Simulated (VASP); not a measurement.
# YTl3In3BRh3 (an interface model) in VASP: a series of runs, part 2 of 2

VASP 6.6.1. Earlier steps stand in the parts before.

## 4. Single point, LDA

INCAR reads:

```
SYSTEM = YTl3In3BRh3
  PREC = Accurate
  ENCUT = 520
  EDIFF = 1E-6
  ISMEAR = 0
  SIGMA = 0.1
  LREAL = .False.
  LASPH = .True.
  NELM = 100
  ALGO = Fast
  ISIF = 2
  LWAVE = .False.
  LCHARG = .True.
  GGA = CA
  LELF = .True.
  LVHAR = .True.
  NBANDS = 80
```

KPOINTS reads:

```
regular mesh
0
Gamma
  4 4 1
  0 0 0
```

POSCAR reads:

```
YTl3In3BRh3
1.0
   -3.9472990000     -0.0025260000      0.1040660000
    0.0025260000      3.9050860000      0.0016880000
    0.4125300000     -0.0066900000    -15.4512600000
Y Rh B Tl In
1 3 1 3 3
Direct
    0.7422916831      0.7134254382      0.9186340524
    0.2789775436      0.1825159352      0.9343386988
    0.2282848686      0.6650764768      0.7725247871
    0.7638403049      0.1650226886      0.7903333685
    0.2384804832      0.0787510114      0.8251226529
    0.9127924717      0.4857722527      0.5334393858
    0.8998516948      0.4742837602      0.3110383592
    0.9890052291      0.5063217780      0.0977368505
    0.4242117779      0.0166073456      0.6358077630
    0.4641406146      0.0322118229      0.4141284679
    0.4497933739      0.9620258386      0.1957332992
```

Potentials or basis: VASP PAW LDA potentials, release 64 (Y_sv, Rh_pv, B, Tl_d, In_d).

Command:

```console
> cat potpaw_LDA.64/Y_sv/POTCAR potpaw_LDA.64/Rh_pv/POTCAR potpaw_LDA.64/B/POTCAR potpaw_LDA.64/Tl_d/POTCAR potpaw_LDA.64/In_d/POTCAR > POTCAR
> mpirun -np 1 vasp_std > vasp.out
```

OUTCAR:

```text
SYSTEM = YTl3In3BRh3
   PREC = Accurate
   ENCUT = 520
   EDIFF = 1E-6
   ISMEAR = 0
   LREAL = .False.
   LASPH = .True.
   NELM = 100
   ISIF = 2
   GGA = CA

 ion  position               nearest neighbor table
   1  0.742  0.713  0.919-   2 2.61   4 2.66   2 2.78   5 2.79   2 2.80   5 2.87   4 2.92   3 2.96
                             2 2.97   8 3.00   3 3.05   8 4.23   8 4.25
   2  0.279  0.183  0.934-   5 1.73   1 2.61   1 2.78   1 2.80   4 2.94   1 2.97   4 3.01   8 3.10
                             3 3.13   3 3.21
   3  0.228  0.665  0.773-   5 1.81   5 2.43   9 2.67   4 2.70   4 2.70   4 2.88   4 2.88   1 2.96
                             1 3.05   2 3.13   2 3.21   9 3.41
   4  0.764  0.165  0.790-   5 1.95   5 2.20   1 2.66   3 2.70   3 2.70   9 2.74   3 2.88   3 2.88
                             1 2.92   2 2.94   2 3.01   9 3.67
   5  0.238  0.079  0.825-   2 1.73   3 1.81   4 1.95   4 2.20   3 2.43   1 2.79   1 2.87   9 3.06

   6  0.913  0.486  0.533-  10 3.05   9 3.10   9 3.15   9 3.24  10 3.28   9 3.29  10 3.42   7 3.44
                            10 3.62
   7  0.900  0.474  0.311-  10 2.96  11 3.10  11 3.16  10 3.18  10 3.25   8 3.34   6 3.44  10 3.44
                            11 3.45  11 3.51
   8  0.989  0.506  0.098-  11 2.91   1 3.00   2 3.10  11 3.14  11 3.22   7 3.34  11 3.42   1 4.23
                             1 4.25
   9  0.424  0.017  0.636-   3 2.67   4 2.74   5 3.06   6 3.10   6 3.15   6 3.24   6 3.29   3 3.41
                            10 3.44   4 3.67
  10  0.464  0.032  0.414-   7 2.96   6 3.05   7 3.18   7 3.25   6 3.28  11 3.38   6 3.42   9 3.44
                             7 3.44   6 3.62
  11  0.450  0.962  0.196-   8 2.91   7 3.10   8 3.14   7 3.16   8 3.22  10 3.38   8 3.42   7 3.45
                             7 3.51

  LATTYP: Found a triclinic cell.
 ALAT       =     3.9486713599
 B/A-ratio  =     3.9884304918
 C/A-ratio  =     0.9889623182
 COS(alpha) =     0.0011515895
 COS(beta)  =     0.0012749404
 COS(gamma) =     0.1986840838

  Lattice vectors:

 A1 = (  -3.9472990000,  -0.0025260000,   0.1040660000)
 A2 = (  -3.5347690000,  -0.0092160000, -15.3471940000)
 A3 = (  -0.0025260000,  -3.9050860000,  -0.0016880000)

Analysis of symmetry for initial positions (statically):
[... 163 lines left out ...]
  volume of cell :      238.01
 maximum number of plane-waves:      6429
 NGX is ok and might be reduce to    30
   NGX = 15   NGY = 15   NGZ = 57

 number of electron     137.0000004 magnetization

 Free energy of the ion-electron system (eV)
  ---------------------------------------------------
  ext. energy  EPLUGINS =         0.00000000
  ---------------------------------------------------
  free energy    TOTEN  =       -58.83905334 eV

  energy without entropy =      -58.80837334  energy(sigma->0) =      -58.82371334

 E-fermi :   7.0691     XC(G=0): -11.1878

 val. band max:        7.0553861382   @ k =   0.5000   0.2500   0.0000
 cond. band min:       7.1537687857   @ k =  -0.2500   0.2500  -0.0000
 fundamental gap:      0.0983826476
 Fermi energy:         7.0690790135

 k-point     1 :       0.0000    0.0000    0.0000
  band No.  band energies     occupation
      1     -39.1207      2.00000
      2     -38.9482      2.00000
      3     -38.8901      2.00000
      4     -38.5894      2.00000
      5     -38.5692      2.00000
      6     -38.5324      2.00000
[... 819 lines left out ...]
     79       9.6171      0.00000
     80       9.7784      0.00000

------------------------ aborting loop because EDIFF is reached ----------------------------------------

  FORCE on cell =-STRESS in cart. coord.  units (eV):
  Direction    XX          YY          ZZ          XY          YZ          ZX
  --------------------------------------------------------------------------------------
  -------------------------------------------------------------------------------------
  Total        2.6165443      5.6622898      7.9029657      0.3643179     -3.0102438      2.5173153
  in kB       17.6136844     38.1166052     53.2000718      2.4524637    -20.2639357     16.9457085
  external PRESSURE =      36.3101205 kB  Pullay stress =       0.0000000 kB

 VOLUME and BASIS-vectors are now :
 -----------------------------------------------------------------------------
  energy-cutoff  :      520.00
  volume of cell :      238.01
      direct lattice vectors                 reciprocal lattice vectors
    -3.947299000 -0.002526000  0.104066000    -0.253516343  0.000166913 -0.006768653
     0.002526000  3.905086000  0.001688000    -0.000166912  0.256076464 -0.000115331
     0.412530000 -0.006690000-15.451260000    -0.001707480  0.000029100 -0.064765241

 POSITION                                       TOTAL-FORCE (eV/Angst)
 -----------------------------------------------------------------------------------
     -2.54928      2.77797    -14.11560        -0.339757     -0.868893      0.133460
     -0.71530      0.70579    -14.40737         0.267954      2.379737     -5.448375
     -0.58074      2.59144    -11.91160        -0.608145     -3.443845      1.587848
     -2.68865      0.63721    -12.13188         2.158157      1.017723      0.728009
     -0.60077      0.30141    -12.72423        -0.947666      1.269974      3.650539
     -3.38178      1.89111     -8.14650        -0.038132      0.259711     -0.309939
     -3.42247      1.84776     -4.71149        -0.331707      0.206422      0.081998
     -3.86230      1.97408     -1.40638        -0.126888     -0.511291      0.158518
     -1.41216      0.05953     -9.77986        -0.143036     -0.100144     -0.494513
     -1.66118      0.12185     -6.35045         0.287271     -0.398098     -0.201481
     -1.69229      3.75435     -2.97589        -0.178050      0.188705      0.113937
 -----------------------------------------------------------------------------------
    total drift:                                0.001050      0.000583      0.000518

  FREE ENERGIE OF THE ION-ELECTRON SYSTEM (eV)
  ---------------------------------------------------
  free  energy   TOTEN  =       -58.8390533399 eV

  energy  without entropy=      -58.8083733365  energy(sigma->0) =      -58.82371334
```

Run time: 15 min. Hardware: 1 thread of Intel Xeon Platinum 8259CL at 2.50GHz (Skylake/Cascade Lake), shared host; peak memory 0.38 GiB.

What came out:

```yaml
Free_energy: -58.8391 eV
Pressure: 3.6 GPa
Largest_force: 5.951 eV/Å
Band_gap_on_the_k_mesh: none (metal or under the smearing width)
```

Forces in eV/Å, atoms in the order of the input:
```
Y   -0.340 -0.869  0.133
Rh   0.268  2.380 -5.448
Rh  -0.608 -3.444  1.588
Rh   2.158  1.018  0.728
B   -0.948  1.270  3.651
Tl  -0.038  0.260 -0.310
Tl  -0.332  0.206  0.082
Tl  -0.127 -0.511  0.159
In  -0.143 -0.100 -0.495
In   0.287 -0.398 -0.201
In  -0.178  0.189  0.114
```

Stress tensor (GPa, compression positive):
```
 1.76  0.25  1.69
 0.25  3.81 -2.03
 1.69 -2.03  5.32
```

Levels at points of the mesh, in eV from the Fermi level:
```
           k point  band 66  band 67  band 68  band 69  band 70  band 71
(0.00, 0.00, 0.00)     0.78     0.97     1.00     1.50     1.82     1.94
(0.50, 0.00, 0.00)    -1.00    -0.79    -0.70     0.21     0.78     1.26
(0.00, 0.50, 0.00)    -0.98    -0.91    -0.69     0.14     0.68     1.00
(0.50, 0.50, 0.00)    -1.43    -1.16    -0.68    -0.63    -0.33     0.10
```

Caveat: the k mesh is coarse (spacing up to 0.40 Å⁻¹), so the values aren't converged.
